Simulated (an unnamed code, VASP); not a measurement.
# NiS2 (1T NiS2 monolayer) in two plane-wave programs

Aim: how closely do two programs agree when they are given the same cell, functional and k mesh? Of the first pair: The structure shown is the end of the unnamed-code relaxation below.

Main program and level: unnamed code; plane waves, with VASP 6.6.1 beside it; PBE.

### 1. Starting point

The cell holds 3 atoms: 1 Ni and 2 S. Cell: a = 3.348 Å, b = 3.348 Å, c = 15.640 Å, α = 90.0°, β = 90.0°, γ = 120.0°. As first built, before any earlier steps moved the atoms or strained the cell (in the runner's words): own sheet built from covalent radii; start for a relaxation. Vacuum lies along c.

### 2. The unnamed code: relaxation, PBE

The unnamed code runs on its default PAW (the set named soft_2) files.

This run makes the geometry at which the two programs are then compared.

File input.yaml:

```yaml
crystal:
  lattice:
    - [3.3505555571, 0.0, 0.0]
    - [-1.6752777785, 2.9016662292, 0.0]
    - [0.0, 0.0, 15.64]
  atoms:
    - { symbol: Ni, position: [0.0, 0.0, 0.5] }
    - { symbol: S, position: [0.3333333333, 0.6666666667, 0.5746627657] }
    - { symbol: S, position: [0.6666666667, 0.3333333333, 0.4253372343] }
kpoints:
  mp_grid: { grid: [8, 8, 1] }
scf:
  occupations: { method: fermi_dirac, width: 0.05 }
  max_iter: 100
hamiltonian:
  xc: pbe
relax:
  adjacent_minimum: "off"
  f_tol: 0.01
  max_steps: 60
  cell: { fix: [c, alpha, beta] }
```

Run with:

```sh
> dft run input.yaml --threads 4 --pin off --max-ram 10240MiB --backend cpu --events-out ev --progress --plain --runs-dir out
```

Numbers of over 12 decimals in the logs are rounded to 6 here.

The program printed:

```text
Engine: dft, aarch64-unknown-linux-gnu
Pseudopotentials: kind: paw
Pseudopotential: Ni, paw, valence charge 18, recommended cutoff 420 eV (normal), Ni.paw
Pseudopotential: S, paw, valence charge 6, recommended cutoff 420 eV (normal), S.paw
Functional definition: PBE
  parameter kappa = 0.804
  parameter beta = 0.066725
  exchange = pbe_x(kappa = kappa, mu = beta*pi^2/3)
  correlation = pbe_c(beta = beta)
Crystal: 3 atoms, lattice volume = 152.055 Å³
Basis set: ecut = 420 eV, 2993 PW (Γ), exchange–correlation on 48×48×216 points (8 copies of the dense FFT grid, shifted against one another)
Bands: 19, of which v1, the nominal top of the filled ones, is band 15 counted from 1 (14 counted from 0)
Symmetry: 12 space group operations
Space group: P-3m1 (ITA 164), of the structure as read, at distance tolerance 5.3e-5 Å
k-points: 10 of 64
Non-local potential: Ni, projectors of the file, l = 0: 3, l = 1: 2, l = 2: 3, l = 3: 1
Non-local potential: S, projectors of the file, l = 0: 2, l = 1: 2, l = 2: 2
PAW form: soft (Blöchl's): semilocal exchange-correlation on the pseudo side does not see the compensation charge
PAW one-centre angular grid: Ni, 590 points (default); XC on 64 Gauss nodes
PAW one-centre angular grid: S, 110 points (default); XC on 64 Gauss nodes
Initial density: superposition of atomic densities (neutral atoms: chi_scale 0, normalization atom), corrected by the library's trained network
Initial wavefunctions: pseudopotential atomic-orbital guess
Functional: x = pbe(κ = 0.804, μ = 0.219515), c = pbe(β = 0.066725)
SCF iter   1: F=—  HF=-7644.555360 eV  |F-HF|=—  |Δ(HF+E_count)|=         —  Δρ=6.20e-3  dr2=5.15e-2  ethr=1.77e-3  ⟨swp⟩=8.7  Hψ=1205  notcnv=0
preconditioner: auto → none  [insulator: Δε(μ)=0.683 eV  Ē_g=8.553 eV  σ=0.050 eV  W_gap=1.00  n_scr=10 (ndim 8)  ℏωp=14.1 eV  f_vac=0.636  D(μ)=0.01/eV (n_scr^D=0)  ε∞_Penn≈3.7]
SCF iter   2: F=—  HF=-7644.635874 eV  |F-HF|=—  |Δ(HF+E_count)|=   8.05e-2  Δρ=2.66e-2  dr2=9.06e-1  ethr=1.72e-4  ⟨swp⟩=3.2  Hψ=485  notcnv=0
SCF iter   3: F=—  HF=-7644.552150 eV  |F-HF|=—  |Δ(HF+E_count)|=   8.37e-2  Δρ=9.82e-4  dr2=8.65e-4  ethr=1.72e-4  ⟨swp⟩=3.4  Hψ=396  notcnv=0
SCF iter   4: F=—  HF=-7644.552306 eV  |F-HF|=—  |Δ(HF+E_count)|=   1.55e-4  Δρ=2.44e-4  dr2=1.20e-4  ethr=2.88e-6  ⟨swp⟩=2.1  Hψ=374  notcnv=0
SCF iter   5: F=—  HF=-7644.552293 eV  |F-HF|=—  |Δ(HF+E_count)|=   1.29e-5  Δρ=8.04e-5  dr2=4.99e-6  ethr=3.99e-7  ⟨swp⟩=2.0  Hψ=280  notcnv=0
SCF iter   6: F=—  HF=-7644.552327 eV  |F-HF|=—  |Δ(HF+E_count)|=   3.41e-5  Δρ=3.97e-5  dr2=1.06e-6  ethr=1.66e-8  ⟨swp⟩=2.0  Hψ=299  notcnv=0
SCF iter   7: F=—  HF=-7644.552328 eV  |F-HF|=—  |Δ(HF+E_count)|=   1.67e-6  Δρ=1.35e-5  dr2=3.40e-7  ethr=3.54e-9  ⟨swp⟩=2.2  Hψ=316  notcnv=0
SCF iter   8: F=-7644.552328 eV  HF=-7644.552328 eV  |F-HF|=3.49e-9  |Δ(HF+E_count)|=   2.30e-8  Δρ=2.14e-6  dr2=3.84e-9  ethr=3.33e-10  ⟨swp⟩=3.6  Hψ=805  notcnv=0
SCF 1 converged in 8 iterations: F = -7644.552328 eV  dr2 = 3.84e-9
  greatest PAW one-centre occupation: 1.000 electrons in one spin orbital (limit 2), on the Ni atom at site 0 (counted from 0), in its partial waves of l = 0
relax step   1: F+E_penalty+E_count = -7644.55232843 eV  Δ(F+E_penalty+E_count) = +0.000e0 eV  max|allowed force component| = 1.081e-2 eV/Å  Δτ_max = 0.0000 Å  P = -0.016 GPa  Ω = 152.055 Å³  fix = [c, alpha, beta]  reactions: c +0.027 GPa  (8 SCF iters, dr2 threshold 1.00e-7 eV, accepted)
[...]
relax step   2: F+E_penalty+E_count = -7644.55238898 eV  Δ(F+E_penalty+E_count) = -6.056e-5 eV  max|allowed force component| = 2.853e-3 eV/Å  Δτ_max = 0.0023 Å  P = -0.008 GPa  Ω = 151.826 Å³  energy of the carried Pulay correction = +9.151e-6 eV  fix = [c, alpha, beta]  reactions: c -0.006 GPa  (7 SCF iters, dr2 threshold 7.31e-9 eV, accepted)
[...]
relax step   3: F+E_penalty+E_count = -7644.55237813 eV  Δ(F+E_penalty+E_count) = +1.086e-5 eV  max|allowed force component| = 2.844e-3 eV/Å  Δτ_max = 0.0000 Å  P = -0.007 GPa  Ω = 151.826 Å³  fix = [c, alpha, beta]  reactions: c -0.007 GPa  stress off target by 7.87e-3 GPa on what of the cell is left free  SCF on the basis re-selected at this cell (its energy is not comparable with the rows above)  (6 SCF iters)
basis re-selected at this cell: Δ(F+E_penalty+E_count) = +1.086e-5 eV, ΔP = +0.000 GPa vs the last step (what re-selecting the basis moved, of the pressure what is left beyond the Pulay correction that the steps carried, after the strain that the cell walked since its last selection, with what the two solves' SCF thresholds leave and, on support functions, any second-order correction that the steps lacked; it is no m [...]
SCF converged after 6 iterations
Free energy (F): -7644.552378 eV
Harris-Foulkes:  -7644.552378 eV  (|F-HF|=1.82e-12)
Internal energy: -7644.552151 eV  (E = F + TS)
E sigma→0 (E₀):  -7644.552265 eV
Entropy (-TS):   -0.000227 eV (-0.076 meV/atom)
Fermi energy:    -0.818253 eV
--- Per-component energies (eV) ---
  E_band       = -730.150573
  E_kinetic    = 493.277865
  E_local      = -18948.447226  (includes V_loc(G=0)·N_el)
  E_nonlocal   = 687.512343
  E_hartree    = 8923.799845
  E_xc         = -278.412625
  E_vxc        = -283.433738  (∫ρ·V_xc dr)
  E_paw        = -2825.650035  (= ΣΔE_a)
  E_vpaw       = -526.659838  (= ΣTr[D̂ρ^β])
  E_aug_tail   = 0.000501  (compensation charges beyond the density's cutoff)
  E_ewald      = 4303.367181
  E_smearing   = -0.000227  (= −TS)
  E_closure    = -0.000000  (closes the sum)
  Σ components = -7644.552378   (vs F -7644.552378, Δ=0.00e0)
--- Forces (eV/Å), atoms counted from 1 ---
  atom   1  Ni    -0.00000000    -0.00000000     0.00000000
  atom   2  S     -0.00000000    -0.00000000    -0.00284420
  atom   3  S      0.00000000     0.00000000     0.00284420
  max |Σ_I F_I| component: 2.31e-18 eV/Å
--- Stress (GPa, compression-positive) ---
       -0.007870      -0.000000       0.000000
       -0.000000      -0.007870       0.000000
       -0.000000       0.000000      -0.006742
  P = ⅓ Tr σ = -0.0075 GPa (-0.075 kbar)
--- Relaxed structure (2 steps of the walk, 2 accepted, 1 SCFs on fresh bases) ---
  F+E_penalty+E_count = -7644.55237813 eV   max|allowed force component| = 2.844e-3 eV/Å   (the final SCF, on the basis selected at the relaxed cell)
  cell:  # Å, volume = 151.8260 Å³
    - [3.348030, -2.8845830573248546e-11, 0]
    - [-1.674015, 2.899479, 0]
    - [0, 0, 15.64]
  atoms:
    - { symbol: Ni, position: [0, 0, 0.5] }
    - { symbol: S, position: [0.333333, 0.666667, 0.574811] }
    - { symbol: S, position: [0.666667, 0.333333, 0.425189] }
```

Run time: 2 s. Hardware: 4 threads of Arm Neoverse V1, shared host; peak memory 0.4 GiB.

The column dr2 measures how far the density is from self-consistency, as an energy; F and HF (Harris–Foulkes) agree once it is small.

### 3. VASP: single point, PBE, cell relaxed in part, pair 1

The same cell, functional, mesh and smearing now go to VASP, with its own data sets.

Lines of VASP's logs that name or quote its potential files are left out.

File INCAR:

```
SYSTEM = NiS2
PREC = Accurate
ENCUT = 600
EDIFF = 1E-06
NELM = 120
ISMEAR = -1
SIGMA = 0.05
LREAL = .FALSE.
ALGO = Normal
GGA = PE
NBANDS = 17
LASPH = .TRUE.
LORBIT = 11
LWAVE = .FALSE.
LCHARG = .FALSE.
ISIF = 2
GGA_COMPAT = .FALSE.
EFERMI = MIDGAP
```

File POSCAR:

```
NiS2
1.0
    3.3480301760      0.0000000000      0.0000000000
   -1.6740150880      2.8994791851      0.0000000000
    0.0000000000      0.0000000000     15.6400000000
Ni S
1 2
Direct
    0.0000000000      0.0000000000      0.5000000000
    0.3333333333      0.6666666667      0.5748108665
    0.6666666667      0.3333333333      0.4251891335
```

File KPOINTS:

```
Automatic mesh
0
Gamma
8 8 1
0 0 0
```

PAW data sets: Ni and S (PBE family, release 64).

Run with:

```sh
> mpirun -np 1 vasp_std
```

The program printed:

```text
[banner, memory and clock lines left out]
running    1 mpi-ranks, on    1 nodes
 distrk:  each k-point on    1 cores,    1 groups
 distr:  one band on    1 cores,    1 groups

 POSCAR found type information on POSCAR NiS
 POSCAR found :  2 types and       3 ions
 LDA part: xc-table for (Slater+PW92), standard interpolation
 POSCAR, INCAR and KPOINTS ok, starting setup
 FFT: planning ... GRIDC
 FFT: planning ... GRID_SOFT
 FFT: planning ... GRID
 WAVECAR not read
 entering main loop
       N       E                     dE             d eps       ncg     rms          rms(c)
DAV:   1     0.160001779295E+03    0.16000E+03   -0.91170E+03   340   0.118E+03
DAV:   2     0.278532392016E+01   -0.15722E+03   -0.15009E+03   418   0.242E+02
DAV:   3    -0.169486883817E+02   -0.19734E+02   -0.19147E+02   405   0.909E+01
DAV:   4    -0.175286166210E+02   -0.57993E+00   -0.57861E+00   495   0.188E+01
DAV:   5    -0.175421603663E+02   -0.13544E-01   -0.13541E-01   478   0.253E+00    0.199E+01
DAV:   6    -0.265629624413E+02   -0.90208E+01   -0.63992E+01   378   0.182E+02    0.383E+01
DAV:   7    -0.172048503834E+02    0.93581E+01   -0.11445E+01   437   0.756E+01    0.169E+01
DAV:   8    -0.145740110615E+02    0.26308E+01   -0.12721E+01   461   0.860E+01    0.664E+00
DAV:   9    -0.143869663254E+02    0.18704E+00   -0.27897E+00   448   0.288E+01    0.199E+00
DAV:  10    -0.143892442648E+02   -0.22779E-02   -0.19864E-01   381   0.348E+00    0.129E+00
DAV:  11    -0.143825331408E+02    0.67111E-02   -0.98237E-03   542   0.143E+00    0.810E-01
DAV:  12    -0.143794139318E+02    0.31192E-02   -0.54029E-03   485   0.820E-01    0.326E-01
DAV:  13    -0.143791804753E+02    0.23346E-03   -0.55113E-04   468   0.199E-01    0.240E-01
DAV:  14    -0.143788775138E+02    0.30296E-03   -0.40986E-04   430   0.395E-01    0.895E-02
DAV:  15    -0.143788239706E+02    0.53543E-04   -0.20539E-04   486   0.247E-01    0.243E-02
DAV:  16    -0.143788382215E+02   -0.14251E-04   -0.91966E-05   407   0.884E-02    0.432E-02
DAV:  17    -0.143788774955E+02   -0.39274E-04   -0.21552E-05   427   0.356E-02    0.499E-02
DAV:  18    -0.143789141774E+02   -0.36682E-04   -0.49696E-05   412   0.141E-01    0.114E-02
DAV:  19    -0.143789413597E+02   -0.27182E-04   -0.73259E-06   423   0.257E-02    0.105E-02
DAV:  20    -0.143789612862E+02   -0.19926E-04   -0.27585E-06   342   0.288E-02    0.942E-03
DAV:  21    -0.143789738066E+02   -0.12520E-04   -0.18967E-06   315   0.263E-02    0.468E-03
DAV:  22    -0.143789793816E+02   -0.55750E-05   -0.40632E-07   333   0.698E-03    0.177E-03
DAV:  23    -0.143789807963E+02   -0.14147E-05   -0.15556E-07   333   0.521E-03    0.120E-03
DAV:  24    -0.143789814735E+02   -0.67714E-06   -0.45551E-08   315   0.259E-03
   1 F= -.14378981E+02 E0= -.14378829E+02  d E =-.305339E-03
```

Parts of OUTCAR (step 3):

```text
ion  position               nearest neighbor table
   1  0.000  0.000  0.500-   2 2.26   3 2.26   3 2.26   2 2.26   3 2.26   2 2.26
   2  0.333  0.667  0.575-   1 2.26   1 2.26   1 2.26
   3  0.667  0.333  0.425-   1 2.26   1 2.26   1 2.26

  LATTYP: Found a hexagonal cell.
 ALAT       =     3.3480301760
 C/A-ratio  =     4.6714035352

 Subroutine GETGRP returns: Found 12 space group operations
 (whereof 12 operations were pure point group operations)

The static configuration has the point symmetry D_3d.

 Found     10 irreducible k-points:

   k-points           NKPTS =     10   k-points in BZ     NKDIM =     10   number of bands    NBANDS=     17

   dimension x,y,z NGX =    28 NGY =   28 NGZ =  126
   dimension x,y,z NGXF=    56 NGYF=   56 NGZF=  252

   ENCUT  =  600.0 eV  44.10 Ry    6.64 a.u.   6.69  6.69 31.24*2*pi/ulx,y,z

   NELECT =      22.0000    total number of electrons

 k-points in reciprocal lattice and weights: Automatic mesh
   0.00000000  0.00000000  0.00000000       0.016
   0.12500000  0.00000000  0.00000000       0.094
   0.25000000  0.00000000  0.00000000       0.094
   0.37500000  0.00000000  0.00000000       0.094
   0.50000000  0.00000000  0.00000000       0.047
   0.12500000  0.12500000  0.00000000       0.094
   0.25000000  0.12500000  0.00000000       0.188
   0.37500000  0.12500000  0.00000000       0.188
   0.25000000  0.25000000  0.00000000       0.094
   0.37500000  0.25000000  0.00000000       0.094

 average (electrostatic) potential at core
       1 -94.1531       2 -93.6934       3 -93.6934

 E-fermi :  -1.7646

 k-point     1 :       0.0000    0.0000    0.0000
  band No.  band energies     occupation
    ...
      7      -4.4707      2.00000
      8      -3.3554      2.00000
      9      -2.7484      2.00000
     10      -2.0174      1.98735
     11      -2.0174      1.98735
     12      -0.1886      0.00000
     13      -0.1886      0.00000
     14       3.1132      0.00000
     15       3.4579      0.00000
     16       4.3156      0.00000
    ...

 k-point     2 :       0.1250    0.0000    0.0000
  band No.  band energies     occupation
    ...
      7      -4.5725      2.00000
      8      -3.5874      2.00000
      9      -2.5918      2.00000
     10      -2.4430      2.00000
     11      -2.2141      1.99975
     12      -0.8852      0.00000
     13      -0.2856      0.00000
     14       3.4115      0.00000
     15       3.7273      0.00000
     16       4.8626      0.00000
    ...

 k-point     3 :       0.2500    0.0000    0.0000
  band No.  band energies     occupation
    ...
      7      -4.7394      2.00000
      8      -3.9843      2.00000
      9      -3.1814      2.00000
     10      -2.7978      2.00000
     11      -2.5126      2.00000
     12      -1.4164      0.00189
     13      -0.3686      0.00000
     14       3.9852      0.00000
     15       4.3423      0.00000
     16       4.5747      0.00000
    ...

  Total       -0.0637184     -0.0637184     -0.0631440     -0.0000000     -0.0000000      0.0000000
  in kB       -0.6724025     -0.6724025     -0.6663408     -0.0000000     -0.0000000      0.0000000
  external PRESSURE =      -0.6703819 kB  Pullay stress =       0.0000000 kB

  energy-cutoff  :      600.00
  volume of cell :      151.83
      direct lattice vectors                 reciprocal lattice vectors
     3.348030176  0.000000000  0.000000000     0.298683090  0.172444763  0.000000000
    -1.674015088  2.899479185  0.000000000     0.000000000  0.344889525  0.000000000
     0.000000000  0.000000000 15.640000000     0.000000000  0.000000000  0.063938619

 POSITION                                       TOTAL-FORCE (eV/Angst)
 -----------------------------------------------------------------------------------
      0.00000      0.00000      7.82000         0.000000     -0.000000      0.000000
     -0.00000      1.93299      8.99004        -0.000000      0.000000     -0.022399
      1.67402      0.96649      6.64996         0.000000      0.000000      0.022399
 -----------------------------------------------------------------------------------
    total drift:                               -0.000000     -0.000000      0.000000

  FREE ENERGIE OF THE ION-ELECTRON SYSTEM (eV)
  ---------------------------------------------------
  free  energy   TOTEN  =       -14.3789814735 eV

  energy  without entropy=      -14.3786761346  energy(sigma->0) =      -14.37882880

 total charge
# of ion       s       p       d       tot
------------------------------------------
    1        0.483   0.675   8.283   9.441
    2        1.370   2.263   0.000   3.633
    3        1.370   2.263   0.000   3.633
--------------------------------------------------
tot          3.223   5.202   8.283  16.707

[... 3 further parts left out ...]
```

This run has no spin polarisation, so a moment on Ni, if there is one, isn't seen.

### 4. Differences

Known differences besides the potentials themselves: the data sets hold 30 valence electrons in the unnamed code (on its default PAW (the set named soft_2) files) and 22 in VASP; the cutoff is 420 eV in the unnamed code and 600 eV in VASP; the unnamed code's pressure holds a Pulay correction, VASP's none. Total energies have different zeros and are not compared.

The two programs side by side:

```csv
quantity,unnamed code,VASP,difference
pressure (GPa),-0.01,-0.07,+0.06
gap on the k mesh (eV),0.625,0.586,+0.038
```

The largest component of a force difference here is 20 meV/Å. A gap on the mesh is an upper bound, since the band edges may lie between its points. Where the cell holds vacuum, a pressure given here is an average over it and none of the material.

### 5. The unnamed code: relaxation, PBE

The two programs are compared at the cell with which this relaxation starts, whose forces are those of its first step.

The structure compared here is the start of the unnamed-code relaxation; VASP solves that cell, so the two are compared at the walk's first step.

File input.yaml:

```yaml
crystal:
  lattice:
    - [3.14188, 0.0, 0.0]
    - [-1.57094, 2.720948, 0.0]
    - [0.0, 0.0, 15.64]
  atoms:
    - { symbol: Ni, position: [0.0, 0.0, 0.5] }
    - { symbol: S, position: [0.33333333, 0.66666667, 0.58448524] }
    - { symbol: S, position: [0.66666667, 0.33333333, 0.41551476] }
kpoints:
  mp_grid: { grid: [6, 6, 1] }
scf:
  occupations: { method: fermi_dirac, width: 0.05 }
  max_iter: 100
hamiltonian:
  xc: pbe
relax:
  adjacent_minimum: "off"
  f_tol: 0.05
  max_steps: 40
  cell: { fix: [c, alpha, beta] }
```

Run with:

```sh
> dft run input.yaml --threads 4 --pin off --max-ram 10240MiB --backend cpu --events-out ev --progress --plain --runs-dir out
```

The program printed:

```text
[...]
Crystal: 3 atoms, lattice volume = 133.705 Å³
Basis set: ecut = 420 eV, 2585 PW (Γ), exchange–correlation on 48×48×216 points (8 copies of the dense FFT grid, shifted against one another)
Bands: 19, of which v1, the nominal top of the filled ones, is band 15 counted from 1 (14 counted from 0)
Symmetry: 12 space group operations
[...]
k-points: 7 of 36
[...]
-0.000000      -0.000000       0.005076
  P = ⅓ Tr σ = 0.0079 GPa (0.079 kbar)
--- Relaxed structure (5 steps of the walk, 5 accepted, 2 SCFs on fresh bases) ---
[...]
cell:  # Å, volume = 152.0551 Å³
    - [3.350556, 0.0, 0]
    - [-1.675278, 2.901666, 0]
    - [0, 0, 15.64]
  atoms:
    - { symbol: Ni, position: [0, 0, 0.500000] }
    - { symbol: S, position: [0.333333, 0.666667, 0.574663] }
    - { symbol: S, position: [0.666667, 0.333333, 0.425337] }
[key lines of the parts left out:]
SCF converged after 7 iterations
Free energy (F): -7644.539476 eV
Fermi energy:    -0.748590 eV
```

Wall time 3.7 s (4 threads of Arm Neoverse V1, shared host); peak memory 0.4 GiB.

(Continued in part 2 of 2.)

[Lines on the potential files, build, host, timing and source positions are cut from VASP's logs without a mark.]

[Logs are printed without paths, hosts, clocks, repeated set-up lines and the standing remarks that a program may print on its own settings, such as how far it seeks lower states.]

[Hosts, paths, dates, database ids (printed as entryN), source tags and the programs' standing remarks are cut or masked in the printed files.]

[VASP runs that did not converge can be left out without a line of their own.]
